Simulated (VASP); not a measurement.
A convergence study with VASP on PbI2 (space group no. 164 when undisturbed): a few settings are varied, all else stays as given below, so the limit is that of these other settings. One atom is moved off its site, so that forces are finite.

```
PbI2
1.0
    2.29140    -3.96882     0.00000
    2.29140     3.96882     0.00000
    0.00000     0.00000     7.01490
Pb I
1 2
Direct
  0.00000   0.00000   0.00713
  0.33333   0.66667   0.26800
  0.66667   0.33333   0.73200
```

The numbers are results of PBE GGA, VASP's PBE PAW potentials (set 64) (plane waves; VASP), not measurements. The last row used: 300 eV cut-off, 6×6×4 Γ-centred mesh, Fermi-Dirac smearing of 0.010 eV, potentials Pb_d I.

Unless said otherwise, spin-orbit coupling is left out, though it shifts the bands of the heavy elements here. Gaps are read on the run's mesh, which can miss a band edge.

```
setting        E (eV/atom)  pressure (GPa)  largest force (eV/Å)  gap on the mesh (eV)  irreducible k-points
-------------  -----------  --------------  --------------------  --------------------  --------------------
EDIFF = 1E-01      -2.8544            1.38                 0.273                 2.171                    24
EDIFF = 1E-02      -2.8552            0.77                 0.247                 2.223                    24
EDIFF = 1E-03      -2.8553            1.02                 0.257                 2.210                    24
EDIFF = 1E-04      -2.8553            0.89                 0.256                 2.219                    24
EDIFF = 1E-05      -2.8553            0.90                 0.256                 2.218                    24
EDIFF = 1E-06      -2.8553            0.89                 0.256                 2.218                    24
EDIFF = 1E-07      -2.8553            0.89                 0.256                 2.218                    24
EDIFF = 1E-08      -2.8553            0.90                 0.256                 2.218                    24
EDIFF = 1E-10      -2.8553            0.90                 0.256                 2.218                    24
EDIFF = 1E-12      -2.8553            0.90                 0.256                 2.218                    24
```

At loose thresholds the energy is already close to its limit while the pressure still scatters: it is 0.77 GPa at 1E-02 and 1.02 GPa at 1E-03, against 0.90 GPa at the tightest threshold.

Left out are rungs that failed or repeat a setting and relaxations that didn't move; long series are thinned to 24 rows.

The structure is a typed PbI2 crystal (space group no. 164). The cell was not relaxed at this level, it is distorted from the ideal structure.
